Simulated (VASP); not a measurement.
OSZICAR of a VASP run on NaF (rock salt):

**OSZICAR**
```
       N       E                     dE             d eps       ncg     rms          rms(c)
DAV:   1     0.118265210102E+03    0.11827E+03   -0.90455E+03  1037   0.192E+03
DAV:   2    -0.356892261067E+01   -0.12183E+03   -0.11547E+03  1091   0.406E+02
DAV:   3    -0.906418785463E+01   -0.54953E+01   -0.54805E+01  1169   0.892E+01
DAV:   4    -0.911013433746E+01   -0.45946E-01   -0.45938E-01  1148   0.840E+00
DAV:   5    -0.911053276800E+01   -0.39843E-03   -0.39843E-03  1184   0.814E-01    0.516E+00
DAV:   6    -0.832013282942E+01    0.79040E+00   -0.28576E+00  1320   0.228E+01    0.164E+00
DAV:   7    -0.830612190794E+01    0.14011E-01   -0.34379E-02  1058   0.294E+00    0.100E+00
DAV:   8    -0.830213545545E+01    0.39865E-02   -0.15987E-02  1079   0.309E+00    0.978E-02
DAV:   9    -0.830245011097E+01   -0.31466E-03   -0.24063E-03  1373   0.626E-01    0.530E-02
DAV:  10    -0.830243671910E+01    0.13392E-04   -0.21900E-04  1085   0.251E-01    0.102E-02
DAV:  11    -0.830243659226E+01    0.12684E-06   -0.10155E-05  1127   0.364E-02    0.157E-03
DAV:  12    -0.830243647899E+01    0.11327E-06   -0.25183E-07  1121   0.738E-03    0.945E-04
DAV:  13    -0.830243643099E+01    0.48002E-07   -0.74948E-08   637   0.501E-03
   1 F= -.48645284E+01 E0= -.48645284E+01  d E =-.486453E+01
```

### Question
Which electronic solver shows in the log?

### Answer
It is blocked Davidson (ALGO = Normal, or the opening steps of other solvers). The INCAR had ALGO = Normal.

### Question
Can the final energy be trusted as converged?

### Answer
The calculation finished and met its thresholds. It stopped with EDIFF = 1E-7, NELM = 100, NSW = 40 and EDIFFG = -0.01 after 1 ionic step (PBEsol GGA, plane waves, VASP's PBE PAW potentials (set 64)).

The compound is NaF in the rock salt structure. It was relaxed first under an external pressure of 30 GPa, and this run keeps that pressure (PSTRESS = 300). The F and E0 of the last line therefore include the PV term: they are the enthalpy, -4.8645 eV, while the energy itself is -8.3024 eV, as in the last DAV line.
